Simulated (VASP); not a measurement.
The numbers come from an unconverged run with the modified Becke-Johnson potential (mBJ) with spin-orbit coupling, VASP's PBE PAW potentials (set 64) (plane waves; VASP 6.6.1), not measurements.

Input for VASP

**INCAR**
```
! general
SYSTEM      =  BaTiO3
PREC        =  Accurate
ENCUT       =  500
LREAL       =  F
LASPH       =  T

! electronic loop
EDIFF       =  1E-6
NELM        =  200
ALGO        =  Normal
LMAXMIX     =  4
LMIXTAU     =  T

! smearing
ISMEAR      =  0
SIGMA       =  0.05

! functional
METAGGA     =  MBJ
GGA_COMPAT  =  F

! spin
MAGMOM      =  0 0 0 0 0 0 0 0 0 0 0 0 0 0 0
LSORBIT     =  T

! ions
ISIF        =  0

! output
LWAVE       =  F
LCHARG      =  F
```

### KPOINTS_OPT
```
k-points along high-symmetry lines
6
Line-mode
Reciprocal
  0.000000   0.000000   0.000000 ! GAMMA
  0.000000   0.500000   0.500000 ! Y

  0.000000   0.500000   0.500000 ! Y
  0.000000   0.502211   0.497789 ! C_0

  0.000000   0.497789  -0.497789 ! SIGMA_0
  0.000000   0.000000   0.000000 ! GAMMA

  0.000000   0.000000   0.000000 ! GAMMA
  0.500000   0.000000   0.000000 ! Z

  0.500000   0.000000   0.000000 ! Z
  0.500000   0.497789  -0.497789 ! A_0

  0.500000   0.502211   0.497789 ! E_0
  0.500000   0.500000   0.500000 ! T

  0.500000   0.500000   0.500000 ! T
  0.000000   0.500000   0.500000 ! Y

  0.000000   0.000000   0.000000 ! GAMMA
  0.000000   0.500000   0.000000 ! S

  0.000000   0.500000   0.000000 ! S
  0.500000   0.500000   0.000000 ! R

  0.500000   0.500000   0.000000 ! R
  0.500000   0.000000   0.000000 ! Z

  0.500000   0.000000   0.000000 ! Z
  0.500000   0.500000   0.500000 ! T
```

### KPOINTS
```
Automatic mesh
0
Gamma
4 4 4
0 0 0
```

**POSCAR**
```
BaTiO3
1
    3.9859130048     0.0000000000     0.0000000000
    0.0000000000     2.9006607584     2.9264433453
    0.0000000000    -2.9006607584     2.9264433453
Ba Ti O
1 1 3
Direct
  0.0000000000   0.0073160072   0.0073160072
  0.5000000000   0.5247116519   0.5247116519
  0.5000000000   0.9726275671   0.4901847496
  0.5000000000   0.4901847496   0.9726275671
  0.0000000000   0.4850500242   0.4850500242
```

POTCAR, in this order: Ba_sv Ti_sv O (PBE.64 set). Program: vasp_ncl. Read from the step before: WAVECAR.

The resulting files:

OUTCAR:
```
 ion  position               nearest neighbor table
   1  0.000  0.007  0.007-   5 2.80   4 2.82   3 2.82   3 2.82   4 2.82   5 2.90   5 2.90   4 2.92
                             3 2.92   3 2.92   4 2.92   5 3.06   2 3.46   2 3.46   2 3.52   2 3.52
   2  0.500  0.525  0.525-   3 1.85   4 1.85   5 2.01   5 2.01   3 2.28   4 2.28   1 3.46   1 3.46
                             1 3.52   1 3.52   1 3.52   1 3.52   1 3.63   1 3.63
   3  0.500  0.973  0.490-   2 1.85   2 2.28   1 2.82   1 2.82   1 2.92   1 2.92
   4  0.500  0.490  0.973-   2 1.85   2 2.28   1 2.82   1 2.82   1 2.92   1 2.92
   5  0.000  0.485  0.485-   2 2.01   2 2.01   1 2.80   1 2.90   1 2.90   1 3.06
  LATTYP: Found a base centered orthorhombic cell.
 ALAT       =     5.8013215168
 B/A-ratio  =     1.0088885220
 C/A-ratio  =     0.6870698328
 Subroutine PRICEL returns:
 Original cell was already a primitive cell.
 Subroutine GETGRP returns: Found  4 space group operations
The static configuration has the point symmetry C_2v.
The dynamic configuration has the point symmetry C_2v.
The overall configuration has the point symmetry C_2v.
 Subroutine INISYM returns: Found  4 space group operations
 Subroutine IBZKPT returns following result:
 Found     30 irreducible k-points:

 Following reciprocal coordinates:
            Coordinates               Weight
  0.000000  0.000000  0.000000      1.000000
...
```

**OSZICAR**
```
...
DAV: 115     0.472314777142E+03   -0.53749E+01   -0.50908E+01  3328   0.585E+01    0.444E+00
DAV: 116     0.464773772121E+03   -0.75410E+01   -0.12224E+02  3096   0.223E+02    0.518E+00
DAV: 117    -0.667162290732E+03   -0.11319E+04   -0.91142E+03  5032   0.806E+02    0.377E+01
DAV: 118     0.407981883334E+03    0.10751E+04   -0.26515E+03  3472   0.524E+02    0.247E+01
DAV: 119     0.483959952858E+03    0.75978E+02   -0.69230E+02  3376   0.196E+02    0.140E+01
DAV: 120     0.171507261226E+03   -0.31245E+03   -0.16347E+03  3560   0.351E+02    0.269E+01
DAV: 121     0.479011448041E+03    0.30750E+03   -0.13608E+03  3728   0.407E+02    0.988E+00
DAV: 122     0.237475029498E+03   -0.24154E+03   -0.98536E+02  4856   0.272E+02    0.248E+01
DAV: 123     0.481866558657E+03    0.24439E+03   -0.12470E+03  3728   0.214E+02    0.479E+00
DAV: 124     0.474072250278E+03   -0.77943E+01   -0.94037E+01  3448   0.759E+01    0.429E+00
DAV: 125     0.474616342890E+03    0.54409E+00   -0.27632E+01  3720   0.563E+01    0.345E+00
DAV: 126     0.474129652014E+03   -0.48669E+00   -0.68502E+00  3336   0.232E+01    0.354E+00
DAV: 127     0.455238914061E+03   -0.18891E+02   -0.19829E+02  4744   0.116E+02    0.701E+00
DAV: 128     0.468281518702E+03    0.13043E+02   -0.31183E+02  3848   0.152E+02    0.489E+00
DAV: 129     0.471224970673E+03    0.29435E+01   -0.51714E+01  3512   0.560E+01    0.416E+00
DAV: 130     0.464273074307E+03   -0.69519E+01   -0.46054E+01  3904   0.520E+01    0.545E+00
DAV: 131     0.476420130314E+03    0.12147E+02   -0.80464E+01  3408   0.527E+01    0.324E+00
DAV: 132     0.424849065091E+03   -0.51571E+02   -0.41261E+02  3824   0.153E+02    0.128E+01
DAV: 133     0.485226931396E+03    0.60378E+02   -0.42426E+02  3424   0.231E+02    0.361E+00
DAV: 134     0.459428492565E+03   -0.25798E+02   -0.23263E+02  3224   0.164E+02    0.613E+00
DAV: 135     0.465941874388E+03    0.65134E+01   -0.92546E+01  2944   0.719E+01    0.518E+00
DAV: 136     0.473229173172E+03    0.72873E+01   -0.51142E+01  3864   0.671E+01    0.407E+00
DAV: 137     0.467334677191E+03   -0.58945E+01   -0.70117E+01  3592   0.160E+02    0.485E+00
DAV: 138     0.474777296597E+03    0.74426E+01   -0.51907E+01  3216   0.490E+01    0.326E+00
DAV: 139     0.407936941862E+03   -0.66840E+02   -0.49108E+02  4680   0.141E+02    0.160E+01
DAV: 140    -0.307203456487E+03   -0.71514E+03   -0.57023E+03  4120   0.871E+02    0.328E+01
DAV: 141     0.474661708461E+03    0.78187E+03   -0.16754E+03  4032   0.599E+02    0.132E+01
DAV: 142     0.449602019743E+03   -0.25060E+02   -0.46737E+02  3848   0.167E+02    0.874E+00
DAV: 143     0.471069674969E+03    0.21468E+02   -0.35483E+02  3728   0.172E+02    0.616E+00
DAV: 144     0.472689813500E+03    0.16201E+01   -0.12390E+02  4416   0.120E+02    0.414E+00
DAV: 145     0.473088446427E+03    0.39863E+00   -0.48967E+01  3480   0.562E+01    0.379E+00
DAV: 146     0.475424947403E+03    0.23365E+01   -0.17646E+01  3352   0.335E+01    0.297E+00
DAV: 147     0.475081235536E+03   -0.34371E+00   -0.89281E+00  3264   0.237E+01    0.290E+00
DAV: 148     0.432419530858E+03   -0.42662E+02   -0.39046E+02  4784   0.152E+02    0.119E+01
DAV: 149     0.480583502053E+03    0.48164E+02   -0.51803E+02  3632   0.133E+02    0.359E+00
DAV: 150     0.470959515433E+03   -0.96240E+01   -0.73984E+01  3112   0.652E+01    0.407E+00
DAV: 151     0.463184916785E+03   -0.77746E+01   -0.53351E+01  3696   0.519E+01    0.560E+00
DAV: 152     0.473073749725E+03    0.98888E+01   -0.66726E+01  3544   0.780E+01    0.360E+00
DAV: 153     0.471831184017E+03   -0.12426E+01   -0.11025E+01  3160   0.253E+01    0.372E+00
DAV: 154     0.454207422795E+03   -0.17624E+02   -0.12521E+02  4248   0.826E+01    0.740E+00
DAV: 155     0.447189527330E+03   -0.70179E+01   -0.14440E+02  3408   0.999E+01    0.798E+00
DAV: 156     0.467651578489E+03    0.20462E+02   -0.13866E+02  3672   0.150E+02    0.616E+00
DAV: 157     0.472235491361E+03    0.45839E+01   -0.53288E+01  4000   0.479E+01    0.372E+00
DAV: 158     0.406565504502E+03   -0.65670E+02   -0.71807E+02  4552   0.231E+02    0.147E+01
DAV: 159     0.484852597110E+03    0.78287E+02   -0.70100E+02  3648   0.265E+02    0.491E+00
DAV: 160     0.464059072457E+03   -0.20794E+02   -0.16628E+02  3360   0.141E+02    0.540E+00
DAV: 161     0.466243664923E+03    0.21846E+01   -0.57548E+01  3568   0.636E+01    0.507E+00
DAV: 162     0.461550782591E+03   -0.46929E+01   -0.92515E+01  3168   0.741E+01    0.603E+00
DAV: 163     0.476156484801E+03    0.14606E+02   -0.93381E+01  3400   0.226E+02    0.271E+00
DAV: 164     0.475970415213E+03   -0.18607E+00   -0.22767E+01  3552   0.340E+01    0.254E+00
DAV: 165     0.464690698155E+03   -0.11280E+02   -0.93840E+01  3688   0.742E+01    0.515E+00
DAV: 166     0.475603490020E+03    0.10913E+02   -0.71597E+01  3288   0.531E+01    0.279E+00
DAV: 167     0.475107734587E+03   -0.49576E+00   -0.24058E+01  3224   0.422E+01    0.350E+00
DAV: 168     0.475836553616E+03    0.72882E+00   -0.20074E+01  3248   0.355E+01    0.336E+00
DAV: 169     0.467622624994E+03   -0.82139E+01   -0.45078E+01  3944   0.521E+01    0.514E+00
DAV: 170     0.463286488687E+03   -0.43361E+01   -0.12782E+02  3296   0.943E+01    0.546E+00
DAV: 171     0.446428087480E+03   -0.16858E+02   -0.30737E+02  4336   0.137E+02    0.857E+00
DAV: 172     0.473809859302E+03    0.27382E+02   -0.31168E+02  3784   0.155E+02    0.498E+00
DAV: 173     0.463522200314E+03   -0.10288E+02   -0.18339E+02  2960   0.129E+02    0.547E+00
DAV: 174     0.460974682638E+03   -0.25475E+01   -0.27091E+02  3096   0.215E+02    0.573E+00
DAV: 175     0.472201293548E+03    0.11227E+02   -0.49162E+01  3360   0.643E+01    0.417E+00
DAV: 176     0.476812012729E+03    0.46107E+01   -0.44174E+01  3744   0.830E+01    0.290E+00
DAV: 177     0.465078930803E+03   -0.11733E+02   -0.10435E+02  2936   0.857E+01    0.546E+00
DAV: 178     0.127631804265E+03   -0.33745E+03   -0.25112E+03  4672   0.355E+02    0.326E+01
DAV: 179     0.246303552246E+03    0.11867E+03   -0.33014E+03  3808   0.574E+02    0.261E+01
DAV: 180     0.496117601749E+03    0.24981E+03   -0.10787E+03  3928   0.262E+02    0.761E+00
DAV: 181     0.478353473342E+03   -0.17764E+02   -0.13138E+02  3744   0.844E+01    0.429E+00
DAV: 182     0.124014890012E+03   -0.35434E+03   -0.32520E+03  4208   0.501E+02    0.304E+01
DAV: 183     0.491179738586E+03    0.36716E+03   -0.13543E+03  3696   0.280E+02    0.120E+01
DAV: 184     0.479140970245E+03   -0.12039E+02   -0.22035E+02  3680   0.115E+02    0.953E+00
DAV: 185     0.477216214345E+03   -0.19248E+01   -0.70240E+01  3704   0.592E+01    0.535E+00
DAV: 186     0.476763929613E+03   -0.45228E+00   -0.79999E+01  3656   0.539E+01    0.291E+00
DAV: 187     0.476000152293E+03   -0.76378E+00   -0.19666E+01  3448   0.346E+01    0.305E+00
DAV: 188     0.468304126391E+03   -0.76960E+01   -0.55801E+01  3496   0.624E+01    0.452E+00
DAV: 189     0.476222453164E+03    0.79183E+01   -0.47684E+01  3312   0.444E+01    0.300E+00
DAV: 190    -0.333539318242E+03   -0.80976E+03   -0.72393E+03  4240   0.870E+02    0.370E+01
DAV: 191     0.487452791657E+03    0.82099E+03   -0.16332E+03  3704   0.297E+02    0.115E+01
DAV: 192     0.410621441899E+03   -0.76831E+02   -0.55703E+02  3944   0.226E+02    0.162E+01
DAV: 193     0.474013643742E+03    0.63392E+02   -0.35505E+02  3552   0.130E+02    0.794E+00
DAV: 194     0.471936226629E+03   -0.20774E+01   -0.16244E+02  3664   0.110E+02    0.559E+00
DAV: 195     0.476892246688E+03    0.49560E+01   -0.57342E+01  3664   0.542E+01    0.354E+00
DAV: 196     0.391834896302E+03   -0.85057E+02   -0.90265E+02  4608   0.227E+02    0.173E+01
DAV: 197     0.484430235482E+03    0.92595E+02   -0.93907E+02  3984   0.385E+02    0.921E+00
DAV: 198     0.481889403114E+03   -0.25408E+01   -0.33882E+02  4688   0.165E+02    0.242E+00
DAV: 199     0.297770107549E+03   -0.18412E+03   -0.16630E+03  4352   0.360E+02    0.245E+01
DAV: 200     0.328212796240E+03    0.30443E+02   -0.58798E+02  4192   0.382E+02
   1 F= 0.32821280E+03 E0= 0.32821302E+03  d E =-.440773E-03  mag=     0.0000    -0.0000    -0.0000
       N       E                     dE             ncg
       N       E                     dE             ncg
       N       E                     dE             ncg
```

File OUTCAR:
```
------------------------ aborting loop EDIFF was not reached (unconverged)  ----------------------------
  volume of cell :       67.67
      direct lattice vectors                 reciprocal lattice vectors
     3.985913005  0.000000000  0.000000000     0.250883549  0.000000000  0.000000000
     0.000000000  2.900660758  2.926443345     0.000000000  0.172374518  0.170855862
     0.000000000 -2.900660758  2.926443345     0.000000000 -0.172374518  0.170855862
 POSITION                                       TOTAL-FORCE (eV/Angst)
 -----------------------------------------------------------------------------------
      0.00000      0.00000      0.04282         0.000000      0.000000     68.218555
      1.99296      0.00000      3.07108         0.000000      0.000000    -12.984448
      1.99296      1.39940      4.28084         0.000000      0.300017    -18.679812
      1.99296     -1.39940      4.28084         0.000000     -0.300017    -18.679812
      0.00000      0.00000      2.83894         0.000000      0.000000    -17.874483
 -----------------------------------------------------------------------------------
    total drift:                               -0.000000      0.000000     91.494993
  FREE ENERGIE OF THE ION-ELECTRON SYSTEM (eV)
  ---------------------------------------------------
  free  energy   TOTEN  =       328.2127962399 eV

  energy  without entropy=      328.2132370130  energy(sigma->0) =      328.21301663

     CMBJ =    1.0000

     CMBJA=   -0.0120

     CMBJB=    1.0230

     CMBJE=    0.5000

    CMBJ =    2.0000

 Ion:    1  E_soc:     -0.1579788

 Ion:    2  E_soc:     -0.0038572

 Ion:    3  E_soc:     -0.0001743

 Ion:    4  E_soc:     -0.0001743

 Ion:    5  E_soc:     -0.0001767
```
(Selected blocks of OUTCAR.)

### stdout
```
...
DAV: 188     0.468304126391E+03   -0.76960E+01   -0.55801E+01  3496   0.624E+01    0.452E+00
DAV: 189     0.476222453164E+03    0.79183E+01   -0.47684E+01  3312   0.444E+01    0.300E+00
DAV: 190    -0.333539318242E+03   -0.80976E+03   -0.72393E+03  4240   0.870E+02    0.370E+01
DAV: 191     0.487452791657E+03    0.82099E+03   -0.16332E+03  3704   0.297E+02    0.115E+01
DAV: 192     0.410621441899E+03   -0.76831E+02   -0.55703E+02  3944   0.226E+02    0.162E+01
DAV: 193     0.474013643742E+03    0.63392E+02   -0.35505E+02  3552   0.130E+02    0.794E+00
DAV: 194     0.471936226629E+03   -0.20774E+01   -0.16244E+02  3664   0.110E+02    0.559E+00
DAV: 195     0.476892246688E+03    0.49560E+01   -0.57342E+01  3664   0.542E+01    0.354E+00
DAV: 196     0.391834896302E+03   -0.85057E+02   -0.90265E+02  4608   0.227E+02    0.173E+01
DAV: 197     0.484430235482E+03    0.92595E+02   -0.93907E+02  3984   0.385E+02    0.921E+00
DAV: 198     0.481889403114E+03   -0.25408E+01   -0.33882E+02  4688   0.165E+02    0.242E+00
DAV: 199     0.297770107549E+03   -0.18412E+03   -0.16630E+03  4352   0.360E+02    0.245E+01
DAV: 200     0.328212796240E+03    0.30443E+02   -0.58798E+02  4192   0.382E+02

 -----------------------------------------------------------------------------
|                                                                             |
|           W    W    AA    RRRRR   N    N  II  N    N   GGGG   !!!           |
|           W    W   A  A   R    R  NN   N  II  NN   N  G    G  !!!           |
|           W    W  A    A  R    R  N N  N  II  N N  N  G       !!!           |
|           W WW W  AAAAAA  RRRRR   N  N N  II  N  N N  G  GGG   !            |
|           WW  WW  A    A  R   R   N   NN  II  N   NN  G    G                |
|           W    W  A    A  R    R  N    N  II  N    N   GGGG   !!!           |
|                                                                             |
|     The electronic self-consistency was not achieved in the given           |
|     number of steps (NELM). The forces and other quantities evaluated       |
|     might not be reliable so examine the results carefully. If you find     |
|     spurious results, we suggest increasing NELM, if you were close to      |
|     convergence or switching to a different ALGO or adjusting the           |
|     density mixing parameters otherwise.                                    |
|                                                                             |
 -----------------------------------------------------------------------------

   1 F= 0.32821280E+03 E0= 0.32821302E+03  d E =-.440773E-03  mag=     0.0000    -0.0000    -0.0000
 Start KPOINTS_OPT (optional k-point list driver)
k-point batch [1-30\66]
       N       E                     dE             ncg
k-point batch [31-60\66]
       N       E                     dE             ncg
k-point batch [61-66\66]
       N       E                     dE             ncg
```

The run did not converge; its last values are not results.

mBJ is a potential without an energy functional, so its total energies would carry no meaning even in a converged run. Here the levels can't be used either, since self-consistency was not reached.

The structure comes from a computed database's BaTiO3 entry (Amm2); how it stands against other phases isn't given here. It was relaxed first. The k-mesh is coarse (spacing up to 0.39 per Å, 2π included), so the numbers may not be converged in it. The cell's shape comes from a PBE relaxation.
